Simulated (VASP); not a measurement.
Computed with PBEsol GGA, VASP's PBE PAW potentials (set 64) (plane waves; VASP).

The input files of a VASP run:

File KPOINTS:
```
kpoints
0
Gamma
  8 8 8
```

INCAR:
```
IBRION  =  2
EDIFFG  =  -0.02
ISMEAR  =  0   ! Gaussian
EDIFF  =  1E-6   ! SCF stop (eV)
NSW  =  40   ! most ionic steps
ENCUT  =  500   ! plane-wave cut-off (eV)
ISIF  =  3   ! ions, shape and volume
PREC  =  Accurate
ALGO  =  Normal   ! blocked Davidson
LASPH  =  .TRUE.   ! aspherical one-centre terms
LMAXMIX  =  4
LREAL  =  .FALSE.   ! projection in real space or not
PSTRESS  =  300   ! kbar
LCHARG  =  .FALSE.
GGA  =  PS
SIGMA  =  0.05   ! width (eV)
SYSTEM  =  KI
NELM  =  100
LWAVE  =  .FALSE.
```

### POSCAR
```
KI
1
   -0.0000000000     2.8858091265     2.8858091265
    2.8858091265     0.0000000000     2.8858091265
    2.8858091265     2.8858091265    -0.0000000000
K I
1 1
Direct
  1.0000000000   0.0000000000   1.0000000000
  0.5000000000   0.5000000000   0.5000000000
```

POTCAR, in this order: K_sv I (PBE.64 set). Program: vasp_std.

The resulting files:

OSZICAR:
```
       N       E                     dE             d eps       ncg     rms          rms(c)
DAV:   1     0.975738784261E+02    0.97574E+02   -0.72921E+03   696   0.120E+03
DAV:   2     0.735829815401E+00   -0.96838E+02   -0.89972E+02   860   0.275E+02
DAV:   3    -0.368043997110E+01   -0.44163E+01   -0.43914E+01   904   0.522E+01
DAV:   4    -0.385985250963E+01   -0.17941E+00   -0.17922E+00  1116   0.101E+01
DAV:   5    -0.386187685596E+01   -0.20243E-02   -0.20243E-02   908   0.111E+00    0.129E+01
DAV:   6    -0.379173448201E+01    0.70142E-01   -0.87589E-02   840   0.233E+00    0.829E+00
DAV:   7    -0.378462480888E+01    0.71097E-02   -0.13324E-01   880   0.260E+00    0.612E-01
DAV:   8    -0.378143891523E+01    0.31859E-02   -0.26198E-02   832   0.153E+00    0.173E-01
DAV:   9    -0.378154133298E+01   -0.10242E-03   -0.12444E-03   916   0.302E-01    0.728E-02
DAV:  10    -0.378156090795E+01   -0.19575E-04   -0.88268E-05   916   0.897E-02    0.614E-02
DAV:  11    -0.378155924473E+01    0.16632E-05   -0.30881E-05   904   0.623E-02    0.154E-02
DAV:  12    -0.378155851844E+01    0.72629E-06   -0.25584E-06   860   0.154E-02
   1 F= 0.52184615E+01 E0= 0.52184615E+01  d E =0.521846E+01
```

OUTCAR:
```
------------------------ aborting loop because EDIFF is reached ----------------------------------------
  FORCE on cell =-STRESS in cart. coord.  units (eV):
  Direction    XX          YY          ZZ          XY          YZ          ZX
  --------------------------------------------------------------------------------------
  Total        8.9832694      8.9832694      8.9832694      0.0000000      0.0000000     -0.0000000
  in kB      299.4416474    299.4416474    299.4416474      0.0000000      0.0000000     -0.0000000
  external PRESSURE =      -0.5583526 kB  Pullay stress =     300.0000000 kB
  volume of cell :       48.07
      direct lattice vectors                 reciprocal lattice vectors
     0.000000000  2.885809126  2.885809126    -0.173261632  0.173261632  0.173261632
     2.885809126  0.000000000  2.885809126     0.173261632 -0.173261632  0.173261632
     2.885809126  2.885809126  0.000000000     0.173261632  0.173261632 -0.173261632
  FREE ENERGIE OF THE ION-ELECTRON SYSTEM (eV)
  ---------------------------------------------------
  free  energy   TOTEN  =        -3.7815585184 eV

  energy  without entropy=       -3.7815585184  energy(sigma->0) =       -3.78155852
  enthalpy is  TOTEN    =         5.2184615046 eV   P V=        9.0000200231

 reached required accuracy - stopping structural energy minimisation
```
(Selected blocks of OUTCAR.)

OUTCAR:
```
 val. band max:        4.3503495668   @ k =   0.0000   0.0000   0.0000

 cond. band min:       7.0249821769   @ k =   0.5000   0.5000   0.0000


 Fermi energy:         4.6363713766

 k-point     1 :       0.0000    0.0000    0.0000
  band No.  band energies     occupation
      1     -23.8420      2.00000
      2      -7.8995      2.00000
      3      -7.5136      2.00000
      4      -7.5136      2.00000
      5      -7.5136      2.00000
      6       4.3503      2.00000
      7       4.3503      2.00000
      8       4.3503      2.00000
      9       9.5548      0.00000
     10       9.5548      0.00000
     11       9.5548      0.00000
     12      10.2865      0.00000

 k-point     2 :       0.1250    0.0000    0.0000
  band No.  band energies     occupation
      1     -23.8332      2.00000
      2      -8.4001      2.00000
      3      -7.5131      2.00000
      4      -7.5131      2.00000
      5      -6.9266      2.00000
      6       3.6269      2.00000
      7       4.0713      2.00000
      8       4.0713      2.00000
      9       9.4666      0.00000
     10       9.8589      0.00000
     11       9.8589      0.00000
     12      11.1024      0.00000

 k-point     3 :       0.2500    0.0000    0.0000
  band No.  band energies     occupation
      1     -23.8120      2.00000
      2      -8.9096      2.00000
      3      -7.5116      2.00000
      4      -7.5116      2.00000
      5      -6.1841      2.00000
      6       2.2969      2.00000
      7       3.5147      2.00000
      8       3.5147      2.00000
      9       9.4057      0.00000
     10      10.6532      0.00000
     11      10.6532      0.00000
     12      12.7180      0.00000

 k-point     4 :       0.3750    0.0000    0.0000
  band No.  band energies     occupation
      1     -23.7906      2.00000
      2      -9.2376      2.00000
      3      -7.5096      2.00000
      4      -7.5096      2.00000
      5      -5.5749      2.00000
      6       1.2084      2.00000
...
```

Unless said otherwise, spin-orbit coupling is left out, though it shifts the bands of the heavy elements here.

The compound is KI in the rock salt structure, which is hypothetical at this pressure: real KI has by then gone over to the CsCl structure, but the relaxation keeps the starting symmetry. It was relaxed first under an external pressure of 30 GPa.
